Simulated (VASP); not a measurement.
VASP runs on SnS (space group Pnma) share one base input (PBE GGA, plane waves, VASP's PBE PAW potentials (set 64)) and change the settings named in each case.

KPOINTS:
```
Automatic mesh
0
Gamma
2 4 3
0 0 0
```

### POSCAR
```
SnS
1
   11.3920200000     0.0000000000     0.0000000000
    0.0000000000     3.9568600000     0.0000000000
    0.0000000000     0.0000000000     4.5328100000
Sn S
4 4
Direct
  0.6216300000   0.2500000000   0.3695400000
  0.3783700000   0.7500000000   0.6304600000
  0.8783700000   0.7500000000   0.8695400000
  0.1216300000   0.2500000000   0.1304600000
  0.3475000000   0.2500000000   0.0106000000
  0.6525000000   0.7500000000   0.9894000000
  0.1525000000   0.7500000000   0.5106000000
  0.8475000000   0.2500000000   0.4894000000
```

### INCAR
```
ALGO = Normal
EDIFF = 1E-6
ENCUT = 300
GGA = PE
ISIF = 2
ISMEAR = 0
LASPH = .True.
LCHARG = .False.
LMAXMIX = 4
LREAL = .False.
LWAVE = .False.
NELM = 100
PREC = Accurate
SIGMA = 0.01
SYSTEM = SnS
```

POTCAR, in this order: Sn_d S (PBE.64 set). Program: vasp_std.

The input is changed, and against the base run the pressure drops by 2.83 GPa; the band gap drops by 0.07 eV. Name the change that produced these shifts.
A) KPOINTS 1×2×2 Γ-centred mesh
B) GGA = PS
C) GGA_COMPAT = .FALSE., LNONCOLLINEAR = .TRUE., LSORBIT = .TRUE., MAGMOM = 0.0 0.0 0.0 0.0 0.0 0.0 0.0 0.0 0.0 0.0 0.0 0.0 0.0 0.0 0.0 0.0 0.0 0.0 0.0 0.0 0.0 0.0 0.0 0.0, program vasp_ncl

B, GGA = PS

At this cut-off the stress carries a Pulay error, which pulls relaxed volumes low. Unless said otherwise, spin-orbit coupling is left out, though it shifts the bands of the heavy elements here.

The structure comes from a computed database's SnS entry; how it stands against other phases isn't given here. The cell was not relaxed at this level.
